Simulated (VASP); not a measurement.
OSZICAR of a VASP run on CsCl (CsCl type):

**OSZICAR**
```
       N       E                     dE             d eps       ncg     rms          rms(c)
DAV:   1     0.976627642029E+02    0.97663E+02   -0.58182E+03   960   0.925E+02
DAV:   2     0.109801191726E+01   -0.96565E+02   -0.92048E+02  1440   0.186E+02
DAV:   3    -0.704450195332E+01   -0.81425E+01   -0.81173E+01  1248   0.615E+01
DAV:   4    -0.714248485119E+01   -0.97983E-01   -0.97960E-01  1104   0.824E+00
DAV:   5    -0.714396298405E+01   -0.14781E-02   -0.14780E-02  1248   0.994E-01    0.233E+00
DAV:   6    -0.675092669353E+01    0.39304E+00   -0.64883E-01  1112   0.460E+00    0.174E+00
DAV:   7    -0.670334114514E+01    0.47586E-01   -0.24013E-01  1264   0.264E+00    0.113E+00
DAV:   8    -0.670372080491E+01   -0.37966E-03   -0.14448E-02  1192   0.888E-01    0.526E-01
DAV:   9    -0.670391211569E+01   -0.19131E-03   -0.16841E-03  1152   0.315E-01    0.163E-01
DAV:  10    -0.670428095537E+01   -0.36884E-03   -0.17086E-03  1256   0.236E-01    0.751E-02
DAV:  11    -0.670435175131E+01   -0.70796E-04   -0.32465E-04  1144   0.128E-01    0.769E-03
DAV:  12    -0.670435735251E+01   -0.56012E-05   -0.17044E-05  1192   0.295E-02    0.408E-03
DAV:  13    -0.670435790739E+01   -0.55488E-06   -0.15766E-06  1120   0.937E-03
   1 F= -.67043579E+01 E0= -.67043579E+01  d E =-.529385E-14  mag=     0.0000    -0.0000     0.0000
       N       E                     dE             ncg
       N       E                     dE             ncg
       N       E                     dE             ncg
```

Q: Which electronic solver shows in the log?

A: It is blocked Davidson (ALGO = Normal, or the opening steps of other solvers). The INCAR had ALGO = Normal.

Q: How was spin treated?

A: With non-collinear spinors: mag has three components.

Q: Can the final energy be trusted as converged?

A: Self-consistency was reached. It stopped with EDIFF = 1E-6, NELM = 100 (PBE GGA with spin-orbit coupling, plane waves, VASP's PBE PAW potentials (set 64)).

The compound is CsCl in the CsCl type structure. It was relaxed first, which changed the volume by +7 %.
